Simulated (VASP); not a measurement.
# KLuTeS with LDA: from relaxation to properties, part 4 of 6

Wanted: the relaxed cell of KLuTeS and its properties. The cell is invented: it takes the structure of a Materials Project entry for LuCuS2 (space group 156 there), with some of its atoms replaced by other elements, volume scaled by an estimate. It may not be a known or stable phase.

VASP 6.6.1; LDA, 4f electrons in the core; plane waves and PAW (Lu_3, Te, K_sv, S); invented cell.

Still holding for the runs below: The data set Lu_3 holds the 4f electrons frozen in the core, so no f bands or f moments appear.

So far, gap on the k-mesh (eV): step 2 (rough relaxation of the start cell) 1.29; step 3 (full relaxation (LDA)) 1.25.

## (5) Band structure (LDA)

Levels along the symmetry lines show where the bands peak and cross; KPOINTS_OPT computes them in the converged potential.

Contents of INCAR:

```
SYSTEM = KLuTeS
PREC = Accurate
ENCUT = 400
EDIFF = 1E-06
NELM = 100
ISMEAR = -1
SIGMA = 0.05
LREAL = .FALSE.
ALGO = Normal
GGA = CA
NBANDS = 29
LORBIT = 11
LWAVE = .FALSE.
LCHARG = .FALSE.
KPAR = 2
```

Contents of POSCAR:

```
KLuTeS
1.0
    4.1148137794      0.0000000000      0.0000000000
   -2.0574068896      3.5635332836      0.0000000000
    0.0000000000      0.0000000000      8.2079933304
Lu Te K S
1 1 1 1
Direct
    0.3333333300      0.6666666700      0.9679567233
    0.0000000000      0.0000000000      0.1899317231
    0.6666666700      0.3333333300      0.4614612362
    0.6666666700      0.3333333300      0.8236503174
```

Contents of KPOINTS:

```
Automatic mesh
0
Gamma
6 6 3
0 0 0
```

Contents of KPOINTS_OPT:

```
Line mode
16
Line-mode
Reciprocal
  0.00000000   0.00000000   0.00000000 GAMMA
  0.50000000   0.00000000   0.00000000 M

  0.50000000   0.00000000   0.00000000 M
  0.33333333   0.33333333   0.00000000 K

  0.33333333   0.33333333   0.00000000 K
  0.00000000   0.00000000   0.00000000 GAMMA

  0.00000000   0.00000000   0.00000000 GAMMA
  0.00000000   0.00000000   0.50000000 A

  0.00000000   0.00000000   0.50000000 A
  0.50000000   0.00000000   0.50000000 L

  0.50000000   0.00000000   0.50000000 L
  0.33333333   0.33333333   0.50000000 H

  0.33333333   0.33333333   0.50000000 H
  0.00000000   0.00000000   0.50000000 A

  0.50000000   0.00000000   0.50000000 L
  0.50000000   0.00000000   0.00000000 M

  0.33333333   0.33333333   0.00000000 K
  0.33333333   0.33333333   0.50000000 H
```

The projector-augmented-wave data sets are Lu_3, Te, K_sv and S (PBE family, release 64).

Launch:

```bash
mpirun -np 2 vasp_std
```

The log of the run:

```text
[... set-up lines as in an earlier step ...]
 entering main loop
       N       E                     dE             d eps       ncg     rms          rms(c)
DAV:   1     0.155314412225E+03    0.15531E+03   -0.10753E+04  1529   0.820E+02
DAV:   2    -0.100051067363E+02   -0.16532E+03   -0.15496E+03  1620   0.341E+02
DAV:   3    -0.211185250080E+02   -0.11113E+02   -0.11028E+02  1764   0.747E+01
DAV:   4    -0.217318052658E+02   -0.61328E+00   -0.61077E+00  1700   0.872E+00
DAV:   5    -0.218163794439E+02   -0.84574E-01   -0.84541E-01  1467   0.194E+00    0.232E+01
DAV:   6    -0.209995155422E+02    0.81686E+00   -0.11509E+00  1708   0.849E+00    0.154E+01
DAV:   7    -0.209044457135E+02    0.95070E-01   -0.79373E-01  1602   0.611E+00    0.186E+00
DAV:   8    -0.208747209363E+02    0.29725E-01   -0.18408E-01  1586   0.313E+00    0.565E-01
DAV:   9    -0.208754262620E+02   -0.70533E-03   -0.14676E-02  1180   0.576E-01    0.288E-01
DAV:  10    -0.208755067634E+02   -0.80501E-04   -0.18299E-03  1740   0.222E-01    0.149E-01
DAV:  11    -0.208756819578E+02   -0.17519E-03   -0.37866E-04  1394   0.131E-01    0.420E-02
DAV:  12    -0.208756824283E+02   -0.47041E-06   -0.49505E-05  1519   0.505E-02    0.295E-02
DAV:  13    -0.208756969810E+02   -0.14553E-04   -0.17716E-05  1271   0.186E-02    0.103E-02
DAV:  14    -0.208756975952E+02   -0.61425E-06   -0.23885E-06  1320   0.113E-02
   1 F= -.20875698E+02 E0= -.20875697E+02  d E =-.228003E-06
 Start KPOINTS_OPT (optional k-point list driver)
k-point batch [1-17\144]
       N       E                     dE             ncg
DAV:   1    -0.200196802946E+04   -0.91594E+04     1514
DAV:   2    -0.474935042701E+04   -0.27474E+04     1636
DAV:   3    -0.493533816734E+04   -0.18599E+03     1772
DAV:   4    -0.494791951165E+04   -0.12581E+02     1688
DAV:   5    -0.494918328538E+04   -0.12638E+01     1425
DAV:   6    -0.494941563308E+04   -0.23235E+00     1610
DAV:   7    -0.494942374558E+04   -0.81125E-02     1434
DAV:   8    -0.494942447271E+04   -0.72712E-03     1619
DAV:   9    -0.494942451178E+04   -0.39074E-04     1306
DAV:  10    -0.494942451832E+04   -0.65398E-05      999
DAV:  11    -0.494942451864E+04   -0.32235E-06      771
[...]
k-point batch [137-144\144]
       N       E                     dE             ncg
DAV:   1     0.672792491010E+04   -0.79705E+04      701
DAV:   2     0.550652412363E+04   -0.12214E+04      760
DAV:   3     0.542375036787E+04   -0.82774E+02      848
DAV:   4     0.541923793389E+04   -0.45124E+01      773
DAV:   5     0.541866022272E+04   -0.57771E+00      750
DAV:   6     0.541862144756E+04   -0.38775E-01      695
DAV:   7     0.541862035633E+04   -0.10912E-02      748
DAV:   8     0.541862029531E+04   -0.61013E-04      686
DAV:   9     0.541862029006E+04   -0.52496E-05      628
DAV:  10     0.541862028983E+04   -0.23660E-06      500
```

Elapsed: 61 s, on 2 MPI ranks of Intel Xeon 6975P-C (Granite Rapids), shared host; peak memory 0.42 GiB.

From OUTCAR (step 5):

```text
   k-points           NKPTS =     17   k-points in BZ     NKDIM =     17   number of bands    NBANDS=     29

   NELECT =      30.0000    total number of electrons

 E-fermi :   3.4886

 k-point     1 :       0.0000    0.0000    0.0000
  band No.  band energies     occupation
    ...
     11       0.0811      2.00000
     12       0.0811      2.00000
     13       1.4371      2.00000
     14       2.7978      2.00000
     15       2.7978      2.00000
     16       4.0726      0.00002
     17       5.3340      0.00000
     18       5.3340      0.00000
     19       5.6739      0.00000
     20       7.4071      0.00000
    ...

  Total       -0.0217841     -0.0217841      0.0082144     -0.0000000      0.0000000      0.0000000
  in kB       -0.2899898     -0.2899898      0.1093506     -0.0000000      0.0000000      0.0000000
  external PRESSURE =      -0.1568763 kB  Pullay stress =       0.0000000 kB

 POSITION                                       TOTAL-FORCE (eV/Angst)
 -----------------------------------------------------------------------------------
     -0.00000      2.37569      7.94498         0.000000     -0.000000     -0.006944
      0.00000      0.00000      1.55896         0.000000     -0.000000      0.003806
      2.05741      1.18784      3.78767        -0.000000      0.000000      0.005528
      2.05741      1.18784      6.76052         0.000000     -0.000000     -0.002390
 -----------------------------------------------------------------------------------
    total drift:                               -0.000025      0.000014     -0.000566

  FREE ENERGIE OF THE ION-ELECTRON SYSTEM (eV)
  ---------------------------------------------------
  free  energy   TOTEN  =       -20.8756975952 eV

  energy  without entropy=      -20.8756973672  energy(sigma->0) =      -20.87569748

[... 8 parts as in an earlier step ...]

[... 8 further parts left out ...]
```

Spin-orbit coupling is off here; with elements this heavy it splits and shifts levels by tenths of an eV or more.

Numbers from this step:

- bands: 29
- pressure: -0.01569 GPa
- least gap on mesh and path: 1.237 eV
- least direct gap on mesh and path: 1.275 eV
- valence top at k: 0, 0, 0.5

The electronic bands at the labelled points (eV, zero at the valence-band top; v1 is the highest filled band, c1 the lowest empty one):

| point | v4 | v3 | v2 | v1 | c1 | c2 | c3 | c4 |
| --- | --- | --- | --- | --- | --- | --- | --- | --- |
| Γ | -2.75 | -1.40 | -0.04 | -0.04 | 1.24 | 2.50 | 2.50 | 2.84 |
| 0.47 of the way | -2.63 | -2.07 | -1.13 | -0.66 | 1.87 | 2.29 | 3.30 | 3.39 |
| M | -2.54 | -2.43 | -1.82 | -1.07 | 1.48 | 2.95 | 3.49 | 4.10 |
| 0.47 of the way | -2.77 | -2.33 | -1.92 | -1.63 | 1.98 | 2.91 | 3.66 | 3.93 |
| K | -3.09 | -2.22 | -2.12 | -1.98 | 2.32 | 2.82 | 3.87 | 4.04 |
| 0.47 of the way | -2.68 | -2.50 | -1.28 | -1.21 | 2.25 | 2.51 | 3.10 | 3.69 |
| Γ | -2.75 | -1.40 | -0.04 | -0.04 | 1.24 | 2.50 | 2.50 | 2.84 |
| 0.53 of the way | -2.76 | -1.78 | -0.02 | -0.02 | 1.75 | 2.50 | 2.50 | 2.82 |
| A | -2.76 | -2.10 | 0.00 | 0.00 | 2.20 | 2.50 | 2.50 | 2.97 |
| 0.47 of the way | -2.64 | -1.99 | -1.32 | -0.64 | 1.61 | 2.50 | 3.28 | 3.80 |
| L | -2.53 | -2.26 | -1.76 | -1.09 | 1.60 | 2.71 | 3.00 | 4.10 |
| 0.47 of the way | -2.81 | -2.25 | -1.80 | -1.55 | 2.05 | 3.00 | 3.07 | 3.91 |
| H | -3.31 | -2.17 | -1.98 | -1.78 | 2.48 | 2.96 | 3.51 | 3.75 |
| 0.47 of the way | -2.71 | -2.31 | -1.32 | -1.19 | 1.74 | 2.81 | 3.15 | 3.94 |
| A | -2.76 | -2.10 | 0.00 | 0.00 | 2.20 | 2.50 | 2.50 | 2.97 |
| jump to L | -2.53 | -2.26 | -1.76 | -1.09 | 1.60 | 2.71 | 3.00 | 4.10 |
| 0.47 of the way | -2.54 | -2.32 | -1.79 | -1.08 | 1.54 | 2.87 | 3.09 | 4.10 |
| M | -2.54 | -2.43 | -1.82 | -1.07 | 1.48 | 2.95 | 3.49 | 4.10 |
| jump to K | -3.09 | -2.22 | -2.12 | -1.98 | 2.32 | 2.82 | 3.87 | 4.04 |
| 0.53 of the way | -3.23 | -2.19 | -1.98 | -1.92 | 2.40 | 2.89 | 3.66 | 3.89 |
| H | -3.31 | -2.17 | -1.98 | -1.78 | 2.48 | 2.96 | 3.51 | 3.75 |

Of the projections kept (Lu, Te, K, S), the largest for each band there; the rest of the weight can lie on other orbitals:

| point | v4 | v3 | v2 | v1 | c1 | c2 | c3 | c4 |
| --- | --- | --- | --- | --- | --- | --- | --- | --- |
| Γ | S 0.58 | Te 0.44 | Te 0.74 | Te 0.74 | K 0.30 | Lu 0.96 | Lu 0.96 | Lu 0.83 |
| M | S 0.66 | S 0.64 | Te 0.63 | Te 0.71 | Lu 0.79 | Lu 0.78 | K 0.47 | Lu 0.99 |
| K | Te 0.37 | Te 0.45 | S 0.55 | Te 0.65 | Lu 0.86 | Lu 0.78 | Lu 0.81 | Lu 0.59 |
| Γ | S 0.58 | Te 0.44 | Te 0.74 | Te 0.74 | K 0.30 | Lu 0.96 | Lu 0.96 | Lu 0.83 |
| A | S 0.58 | Te 0.47 | Te 0.74 | Te 0.74 | S 0.30 | Lu 0.96 | Lu 0.96 | Lu 0.76 |
| L | S 0.67 | S 0.47 | Te 0.57 | Te 0.72 | Lu 0.82 | K 0.48 | Lu 0.76 | Lu 0.99 |

The path finds the gap of the mesh within 0.02 eV, so the mesh comes close to both band edges.

## (6) Density of states (LDA)

Here the states are counted by energy and projected on the atoms. The mesh is finer than in the run before.

Changes to INCAR since step 5:

```diff
@@ -5,3 +5,3 @@
 NELM = 100
-ISMEAR = -1
+ISMEAR = -5
 SIGMA = 0.05
@@ -15 +15,2 @@
 KPAR = 2
+NEDOS = 2001
```

POSCAR is that of step 5.

Contents of KPOINTS:

```
Automatic mesh
0
Gamma
9 9 4
0 0 0
```

Launch:

```bash
mpirun -np 2 vasp_std
```

The log of the run:

```text
[... set-up lines as in an earlier step ...]
 entering main loop
       N       E                     dE             d eps       ncg     rms          rms(c)
DAV:   1     0.152900409639E+03    0.15290E+03   -0.10733E+04  3847   0.821E+02
DAV:   2    -0.972859560364E+01   -0.16263E+03   -0.15271E+03  4116   0.336E+02
DAV:   3    -0.210904158111E+02   -0.11362E+02   -0.11264E+02  4484   0.750E+01
DAV:   4    -0.217348052657E+02   -0.64439E+00   -0.64219E+00  4349   0.892E+00
DAV:   5    -0.218112549653E+02   -0.76450E-01   -0.76407E-01  3681   0.188E+00    0.232E+01
DAV:   6    -0.210032001701E+02    0.80805E+00   -0.12302E+00  4388   0.861E+00    0.154E+01
DAV:   7    -0.209093789954E+02    0.93821E-01   -0.79914E-01  4106   0.609E+00    0.185E+00
DAV:   8    -0.208802177355E+02    0.29161E-01   -0.18506E-01  4032   0.309E+00    0.553E-01
DAV:   9    -0.208809241277E+02   -0.70639E-03   -0.14691E-02  2949   0.574E-01    0.280E-01
DAV:  10    -0.208809856400E+02   -0.61512E-04   -0.18399E-03  4242   0.226E-01    0.149E-01
DAV:  11    -0.208811617595E+02   -0.17612E-03   -0.38564E-04  3579   0.130E-01    0.417E-02
DAV:  12    -0.208811632924E+02   -0.15329E-05   -0.49806E-05  3792   0.510E-02    0.279E-02
DAV:  13    -0.208811781273E+02   -0.14835E-04   -0.17721E-05  3324   0.194E-02    0.106E-02
DAV:  14    -0.208811787292E+02   -0.60187E-06   -0.27269E-06  3308   0.108E-02
   1 F= -.20881179E+02 E0= -.20881179E+02  d E =0.000000E+00
```

Run time: 24 s. Hardware: 2 MPI ranks; peak memory 0.47 GiB.

From OUTCAR (step 6):

```text
   k-points           NKPTS =     43   k-points in BZ     NKDIM =     43   number of bands    NBANDS=     29

   NELECT =      30.0000    total number of electrons

 E-fermi :   2.8490

 k-point     1 :       0.0000    0.0000    0.0000
  band No.  band energies     occupation
    ...
     11       0.0822      2.00000
     12       0.0822      2.00000
     13       1.4354      2.00000
     14       2.7937      2.00000
     15       2.7937      2.00000
     16       4.0726      0.00000
     17       5.3355      0.00000
     18       5.3355      0.00000
     19       5.6749      0.00000
     20       7.4068      0.00000
    ...

  Total       -0.0533438     -0.0533438      0.0247654     -0.0000000      0.0000000      0.0000000
  in kB       -0.7101115     -0.7101116      0.3296762     -0.0000000      0.0000000      0.0000000
  external PRESSURE =      -0.3635156 kB  Pullay stress =       0.0000000 kB

 POSITION                                       TOTAL-FORCE (eV/Angst)
 -----------------------------------------------------------------------------------
     -0.00000      2.37569      7.94498        -0.000000      0.000000     -0.009924
      0.00000      0.00000      1.55896        -0.000000      0.000000      0.005276
      2.05741      1.18784      3.78767         0.000000     -0.000000      0.009321
      2.05741      1.18784      6.76052         0.000000     -0.000000     -0.004673
 -----------------------------------------------------------------------------------
    total drift:                               -0.000025      0.000014     -0.000677

  FREE ENERGIE OF THE ION-ELECTRON SYSTEM (eV)
  ---------------------------------------------------
  free  energy   TOTEN  =       -20.8811787292 eV

  energy  without entropy=      -20.8811787292  energy(sigma->0) =      -20.88117873

[... 6 parts as in an earlier step ...]

[... 10 further parts left out ...]
```

Numbers from this step:

| Property | Result |
| --- | --- |
| irreducible k-points | 43 |
| Fermi energy | 2.849 eV |
| pressure | -0.03635 GPa |
| gap on the k-mesh | 1.242 eV |
| least direct gap on the k-mesh | 1.279 eV |

The density of states has structure finer than the step of the table below, so its rows give means over 1 eV, whole bins alone (the curve runs from -12.0 to 5.14 eV). Peaks (eV: height): total -3.3: 18.7, -2.7: 15.6, 4.2: 11.2, 4.8: 13.7; Lu d 3.9: 2.97, 4.2: 3.90, 4.8: 4.66, 5.1: 4.26; S p -3.8: 1.25, -3.3: 4.58, -2.7: 6.01, -2.3: 1.29; Te p -3.3: 1.94, -2.3: 1.49, -1.8: 1.5, -1.3: 1.41; Lu p -3.3: 1.59, -2.7: 0.714, -2.3: 0.290, 4.8: 0.490.

States under -12.0 eV and over 5.1 eV are left out. Density of states against energy, zero at the valence-band top; means over each step; 7 of 8 lines; values in states/eV/cell:

| energy (eV) | total | Lu d | S p | Te p | Lu p | K d | Te s |
| --- | --- | --- | --- | --- | --- | --- | --- |
| -11 | 0.0500 | 1.7e-4 | 4.9e-5 | 2.9e-5 | 0.00129 | 5.2e-6 | 0.0288 |
| -10 | 2.00 | 0.0280 | 0.00123 | 0.00226 | 0.0397 | 0.00113 | 1.28 |
| -9 | 0 | 0 | 0 | 0 | 0 | 0 | 0 |
| -8 | 0 | 0 | 0 | 0 | 0 | 0 | 0 |
| -7 | 0 | 0 | 0 | 0 | 0 | 0 | 0 |
| -6 | 0 | 0 | 0 | 0 | 0 | 0 | 0 |
| -5 | 0 | 0 | 0 | 0 | 0 | 0 | 0 |
| -4 | 2.01 | 0.0971 | 0.448 | 0.185 | 0.0214 | 0.00280 | 0.0210 |
| -3 | 4.32 | 0.449 | 1.35 | 0.301 | 0.293 | 0.00726 | 0.00904 |
| -2 | 3.31 | 0.238 | 0.466 | 0.818 | 0.141 | 0.0173 | 0.0102 |
| -1 | 2.33 | 0.153 | 0.211 | 0.777 | 0.106 | 0.0166 | 0.00331 |
| 0 | 0.251 | 0.0164 | 0.0149 | 0.103 | 0.00956 | 0.00175 | 2.7e-4 |
| 1 | 0.00878 | 7.8e-4 | 2.6e-4 | 2.1e-4 | 8.5e-5 | 2.6e-4 | 1.2e-4 |
| 2 | 2.30 | 0.748 | 0.0687 | 0.0465 | 0.0248 | 0.0478 | 0.00896 |
| 3 | 3.69 | 1.26 | 0.104 | 0.0891 | 0.0384 | 0.118 | 0.0179 |
| 4 | 4.05 | 1.55 | 0.0485 | 0.0779 | 0.0536 | 0.242 | 0.0184 |

The gap on this mesh is 1.24 eV. In the top eV of the valence band the largest shares in the PAW spheres are Te p 39 %, Lu d 8 % and S p 5 %. The rest lies in smaller channels or between the spheres.

## (7) Volume scan with LDA, volume scale 0.94

An equation of state needs energies on both sides of the minimum, all on one mesh and cutoff.

Contents of INCAR:

```
SYSTEM = KLuTeS
PREC = Accurate
ENCUT = 400
EDIFF = 1E-06
NELM = 100
ISMEAR = -1
SIGMA = 0.05
LREAL = .FALSE.
ALGO = Normal
GGA = CA
NBANDS = 21
LORBIT = 11
LWAVE = .FALSE.
LCHARG = .FALSE.
KPAR = 2
ISIF = 2
```

Contents of POSCAR:

```
KLuTeS
1.0
    4.0308144183      0.0000000000      0.0000000000
   -2.0154072090      3.4907877026      0.0000000000
    0.0000000000      0.0000000000      8.0404362469
Lu Te K S
1 1 1 1
Direct
    0.3333333300      0.6666666700      0.9679567233
    0.0000000000      0.0000000000      0.1899317231
    0.6666666700      0.3333333300      0.4614612362
    0.6666666700      0.3333333300      0.8236503174
```

Contents of KPOINTS:

```
Automatic mesh
0
Gamma
6 6 3
0 0 0
```

Launch:

```bash
mpirun -np 2 vasp_std
```

The log of the run:

```text
[... set-up lines as in an earlier step ...]
 entering main loop
       N       E                     dE             d eps       ncg     rms          rms(c)
DAV:   1     0.155845560576E+03    0.15585E+03   -0.11671E+04  1094   0.116E+03
DAV:   2    -0.949467097355E+01   -0.16534E+03   -0.15833E+03  1244   0.448E+02
DAV:   3    -0.208483032444E+02   -0.11354E+02   -0.11276E+02  1226   0.821E+01
DAV:   4    -0.216205773435E+02   -0.77227E+00   -0.77018E+00  1264   0.126E+01
DAV:   5    -0.217080907481E+02   -0.87513E-01   -0.87494E-01  1062   0.301E+00    0.262E+01
DAV:   6    -0.209258658031E+02    0.78222E+00   -0.17622E+00  1212   0.114E+01    0.171E+01
DAV:   7    -0.208293169178E+02    0.96549E-01   -0.12919E+00  1164   0.865E+00    0.189E+00
DAV:   8    -0.208013335847E+02    0.27983E-01   -0.29565E-01  1160   0.440E+00    0.619E-01
DAV:   9    -0.208021516541E+02   -0.81807E-03   -0.12710E-02   831   0.718E-01    0.246E-01
DAV:  10    -0.208023459629E+02   -0.19431E-03   -0.22413E-03  1264   0.297E-01    0.106E-01
DAV:  11    -0.208024640579E+02   -0.11809E-03   -0.30769E-04  1064   0.128E-01    0.444E-02
DAV:  12    -0.208024896655E+02   -0.25608E-04   -0.91465E-05  1038   0.589E-02    0.298E-02
DAV:  13    -0.208024990343E+02   -0.93689E-05   -0.16499E-05   973   0.226E-02    0.107E-02
DAV:  14    -0.208024994105E+02   -0.37619E-06   -0.22287E-06   794   0.130E-02
   1 F= -.20802499E+02 E0= -.20802499E+02  d E =-.260955E-06
```

Run time: 9.2 s. Hardware: 2 MPI ranks; peak memory 0.36 GiB; 14 s of CPU time.

OUTCAR, selected parts (step 7):

```text
   ENCUT  =  400.0 eV  29.40 Ry    5.42 a.u.   6.57  6.57 13.11*2*pi/ulx,y,z

   NELECT =      30.0000    total number of electrons

 E-fermi :   3.9652

 k-point     1 :       0.0000    0.0000    0.0000
  band No.  band energies     occupation
    ...
     11       0.3574      2.00000
     12       0.3574      2.00000
     13       1.8313      2.00000
     14       3.2739      2.00000
     15       3.2739      2.00000
     16       4.5674      0.00001
     17       5.7689      0.00000
     18       5.7689      0.00000
     19       6.2356      0.00000
     20       7.9825      0.00000
    ...

  Total        2.3567965      2.3567965      2.5074147      0.0000000      0.0000000      0.0000000
  in kB       33.3761938     33.3761941     35.5092007      0.0000000      0.0000000      0.0000000
  external PRESSURE =      34.0871962 kB  Pullay stress =       0.0000000 kB

 POSITION                                       TOTAL-FORCE (eV/Angst)
 -----------------------------------------------------------------------------------
     -0.00000      2.32719      7.78279        -0.000000      0.000000     -0.081594
      0.00000      0.00000      1.52713        -0.000000      0.000000      0.322091
      2.01541      1.16360      3.71035        -0.000000      0.000000      0.095255
      2.01541      1.16360      6.62251         0.000000     -0.000000     -0.335752
 -----------------------------------------------------------------------------------
    total drift:                               -0.000024      0.000014     -0.000538

  FREE ENERGIE OF THE ION-ELECTRON SYSTEM (eV)
  ---------------------------------------------------
  free  energy   TOTEN  =       -20.8024994105 eV

  energy  without entropy=      -20.8024991496  energy(sigma->0) =      -20.80249928

[... 4 parts as in an earlier step ...]

[... 12 further parts left out ...]
```

The scan keeps the cell's shape and the fractional positions fixed.

Numbers from this step:

* bands: 21
* irreducible k-points: 17
* free energy (TOTEN): -20.80 eV
* Fermi energy: 3.965 eV
* pressure: 3.409 GPa
* valence top at k: 0, 0, 0.3333
* gap on the k-mesh: 1.259 eV
* least direct gap on the k-mesh: 1.294 eV

Force by atom:

| atom | x (eV/Å) | y (eV/Å) | z (eV/Å) | size |
| --- | --- | --- | --- | --- |
| Lu1 | 0.000 | 0.000 | -0.082 | 0.082 |
| Te2 | 0.000 | 0.000 | 0.322 | 0.322 |
| K3 | 0.000 | 0.000 | 0.095 | 0.095 |
| S4 | 0.000 | 0.000 | -0.336 | 0.336 |

The pressure here is 3.41 GPa.

(Continued in part 5 of 6.)

[Lines on the potential files, build, host, timing and source positions are cut from VASP's logs without a mark.]

[Logs are printed without paths, hosts, clocks, repeated set-up lines and the standing remarks that a program may print on its own settings, such as how far it seeks lower states.]

[Hosts, paths, dates, database ids (printed as entryN), source tags and the programs' standing remarks are cut or masked in the printed files.]

[A measured line is paired with the nearest computed mode of its activity, which favours agreement.]

[In band tables of VASP the shares of atoms and orbitals are scaled to a sum of 1 inside the atoms' spheres.]
